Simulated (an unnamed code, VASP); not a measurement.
# TiTe2 in two plane-wave programs, part 3 of 3

Aim: how closely do two programs agree when they are given the same cell, functional and k mesh? The cell is taken from a series of runs on this material, whose earlier steps may have relaxed, scaled, displaced or heated it; both programs get it as it stands.

VASP 6.6.1 and the unnamed code.

So far: Set-up; the unnamed code: zone-centre phonons, PBE, pair 1; VASP: zone-centre phonons, PBE, pair 1; Differences.

## 5. VASP: zone-centre phonons, PBE, pair 2

Level of this step: PBE, no spin polarisation; plane waves and PAW (Ti_sv, Te) (VASP).

Second derivatives magnify differences that forces hide, and they need a tight electronic threshold.

INCAR

```
SYSTEM = TiTe2
PREC = Accurate
ENCUT = 500
EDIFF = 1E-08
NELM = 120
ISMEAR = 1
SIGMA = 0.2
LREAL = .FALSE.
ALGO = Normal
GGA = PE
NBANDS = 18
LASPH = .TRUE.
LORBIT = 11
LWAVE = .FALSE.
LCHARG = .FALSE.
ISIF = 2
IBRION = 8
GGA_COMPAT = .FALSE.
NELMDL = -8
KPAR = 2
```

POSCAR

```
TiTe2
1.0
    3.7539879042      0.0000000000      0.0000000000
   -1.8769939521      3.3160698684      0.0000000000
    0.0000000000      0.0000000000     30.4240000000
Ti Te
1 2
Direct
    0.0000000000      0.0000000000      0.3286878780
    0.3317937082      0.6635874164      0.3854010047
    0.6682062918      0.3364125836      0.2719747513
```

KPOINTS

```
Automatic mesh
0
Gamma
12 12 1
0 0 0
```

PAW data sets: Ti_sv and Te (PBE family, release 64).

Command:

```
$ mpirun -np 2 vasp_std
```

Numbers of over 12 decimals in the logs are rounded to 6 here.

Log:

```text
[... set-up lines as in an earlier step ...]
 entering main loop
       N       E                     dE             d eps       ncg     rms          rms(c)
DAV:   1     0.147610085832E+03    0.14761E+03   -0.98967E+03  1900   0.935E+02
DAV:   2     0.846400912986E+00   -0.14676E+03   -0.14345E+03  2114   0.218E+02
DAV:   3    -0.174668149784E+02   -0.18313E+02   -0.18241E+02  2886   0.706E+01
DAV:   4    -0.185305645084E+02   -0.10637E+01   -0.10579E+01  2112   0.167E+01
[...]
DAV:  31    -0.161800348540E+02   -0.25708E-07    0.22546E-10  1300   0.133E-04    0.230E-05
DAV:  32    -0.161800348829E+02   -0.28919E-07    0.39223E-10  1178   0.840E-05    0.312E-05
DAV:  33    -0.161800348879E+02   -0.49795E-08    0.71909E-10  1002   0.483E-05
   1 F= -.16180035E+02 E0= -.16181262E+02  d E =0.368099E-02
 Linear response reoptimize wavefunctions to high precision
DAV:   1    -0.161800348902E+02   -0.23424E-08    0.73956E-10  1116   0.195E-05
DAV:   2    -0.161800348903E+02   -0.18190E-10    0.74814E-10   976   0.754E-06
 Linear response DOF=           6
 Linear response progress:
[...]
RMM:  12    -0.420791303131E-01    0.81906E-07    0.31059E-07  4113   0.294E-04    0.199E-05
RMM:  13    -0.420791473092E-01   -0.16996E-07   -0.37123E-07  4170   0.165E-04    0.111E-05
RMM:  14    -0.420791570868E-01   -0.97776E-08    0.98344E-08  4070   0.926E-05    0.391E-06
 first order change of Fermi-energy  -0.41181E-02
 force on displaced ion       2 direction 2 :   0.000  -2.817   0.121
 Linear response progress:
  Degree of freedom:   6/  6
       N       E                     dE             d eps       ncg     rms          rms(c)
RMM:   1    -0.813531042852E-01   -0.81353E-01    0.35063E-02  3698   0.121E+00
RMM:   2    -0.797102048562E-01    0.16429E-02   -0.48048E-03  3359   0.356E-01    0.113E-01
RMM:   3    -0.799116618154E-01   -0.20146E-03   -0.89970E-04  3070   0.208E-01    0.115E-01
RMM:   4    -0.798183791055E-01    0.93283E-04   -0.39736E-04  3039   0.156E-01    0.502E-02
[...]
RMM:  16    -0.798903575119E-01   -0.94636E-07   -0.30002E-08  3750   0.944E-05    0.416E-05
RMM:  17    -0.798904115001E-01   -0.53988E-07    0.71305E-10  3576   0.828E-05    0.139E-05
RMM:  18    -0.798904079560E-01    0.35441E-08    0.36692E-08  3973   0.409E-05    0.619E-06
 first order change of Fermi-energy   0.20118E+00
 force on displaced ion       2 direction 3 :   0.000   0.132  -6.542
 Linear response finished
```

OUTCAR, selected parts (step 5):

```text
  Total       -0.1675797     -0.6851750      0.0178944      0.0000000     -0.0010218      0.0000000
  in kB       -0.7089232     -2.8985395      0.0756998      0.0000000     -0.0043226      0.0000000
  external PRESSURE =      -1.1772543 kB  Pullay stress =       0.0000000 kB

 POSITION                                       TOTAL-FORCE (eV/Angst)
 -----------------------------------------------------------------------------------
      0.00000      0.00000     10.00000         0.000000      0.000000      0.000000
      0.00000      2.20050     11.72544        -0.000000     -0.000405      0.008895
      1.87699      1.11557      8.27456         0.000000      0.000405     -0.008895
 -----------------------------------------------------------------------------------
    total drift:                                0.000000      0.000001     -0.000052

[... 1 part as in an earlier step ...]

[... 1 further part left out ...]
```

## 6. The unnamed code: zone-centre phonons, PBE, pair 2

The same cell, functional, mesh and smearing now go to the unnamed code, which takes its cutoff from its data sets.

The cell is taken from a series of runs on this material, whose earlier steps may have relaxed, scaled, displaced or heated it; both programs get it as it stands.

input.yaml

```yaml
crystal:
  lattice:
    - [3.7539879042, 0.0, 0.0]
    - [-1.8769939521, 3.3160698684, 0.0]
    - [0.0, 0.0, 30.424]
  atoms:
    - { symbol: Ti, position: [0.0, 0.0, 0.328687878] }
    - { symbol: Te, position: [0.3317937082, 0.6635874164, 0.3854010047] }
    - { symbol: Te, position: [0.6682062918, 0.3364125836, 0.2719747513] }
  periodic: [true, true, false]
kpoints:
  mp_grid: { grid: [12, 12, 1] }
hamiltonian:
  xc: pbe
  pseudopotentials: { kind: paw, paw: { folder: soft_1 } }
scf:
  occupations: { method: methfessel_paxton, width: 0.2 }
output:
  eigenvalues: true
phonons:
  method: dfpt
```

Command:

```
$ dft run input.yaml --threads 8 --pin off --max-ram 16384MiB --backend cpu --events-out ev --progress --plain --runs-dir out
```

Log:

```text
[...]
Crystal: 3 atoms, lattice volume = 378.733 Å³
Basis set: ecut = 420 eV, 7417 PW (Γ), exchange–correlation on 54×54×432 points (8 copies of the dense FFT grid, shifted against one another)
Bands: 27, of which v1, the nominal top of the filled ones, is band 22 counted from 1 (21 counted from 0)
Symmetry: 4 space group operations
[...]
k-point 2: bands = [... 18 lower, -6.3266, -6.1376, -5.7383, -5.0198, -4.5523, -3.6691, -3.4687, -2.6368, ... 1 higher]
  k-point 42: bands = [... 18 lower, -7.4886, -7.0908, -7.0906, -6.4705, -4.0616, -3.8051, -3.5298, -2.9341, ... 1 higher]
[...]
ASR residual: 9.122e-5 → 0.000e0 eV/Å²; symmetrization residual: 7.103e-5 eV/Å²
[...]
ASR residual per site (eV/Å²): 8.92e-5 9.12e-5 8.13e-5
  Γ frequencies (cm⁻¹): 0.00 0.00 0.00 92.18 92.48 132.66 144.88 147.42 255.49
[...]
[key lines of the parts left out:]
SCF converged after 12 iterations
Free energy (F): -16461.844107 eV
Fermi energy:    -4.875299 eV
```

Run time: 25 s. Hardware: 8 threads of AMD EPYC 9B45 (Zen 5), shared host; peak memory 2.1 GiB.

## 7. Comparison

What differs besides the data sets and the points named for the pairs above, as far as they apply: the data sets hold 44 valence electrons in the unnamed code (on its PAW soft_1 files) and 24 in VASP. Total energies have different zeros and are not compared.

Both answers:

```
             quantity  unnamed  VASP  difference
optical mode 1 (cm⁻¹)    92.2   92.1     +0.05 %
optical mode 2 (cm⁻¹)    92.5   92.7     -0.27 %
optical mode 3 (cm⁻¹)   132.7  132.6     +0.04 %
optical mode 4 (cm⁻¹)   144.9  145.2     -0.21 %
optical mode 5 (cm⁻¹)   147.4  148.0     -0.40 %
optical mode 6 (cm⁻¹)   255.5  255.5     -0.02 %
```

Modes are paired by rising frequency, not by their patterns, so a pair may set unlike modes beside each other; they are those without the splitting of longitudinal modes. Where the cell holds vacuum, a pressure given here is an average over it and none of the material.

## 8. What came out

- r.m.s. difference of the optical zone-centre modes, each program's sorted by frequency (zone-centre phonons, PBE, pair 1): 0.39 cm⁻¹
- r.m.s. difference of the optical zone-centre modes, each program's sorted by frequency (zone-centre phonons, PBE, pair 2): 0.29 cm⁻¹

What this shows: The r.m.s. difference of the optical zone-centre modes, each program's sorted by frequency is 0.39 cm⁻¹ (zone-centre phonons, PBE, pair 1). The data sets hold unlike numbers of valence electrons (44 in the unnamed code and 24 in VASP), so part of the differences may come from the potentials. How closely two codes agree says nothing of how well the functional describes the real material.

[Lines on the potential files, build, host, timing and source positions are cut from VASP's logs without a mark.]

[Logs are printed without paths, hosts, clocks, repeated set-up lines and the standing remarks that a program may print on its own settings, such as how far it seeks lower states.]

[Hosts, paths, dates, database ids (printed as entryN), source tags and the programs' standing remarks are cut or masked in the printed files.]

[VASP runs that did not converge can be left out without a line of their own.]
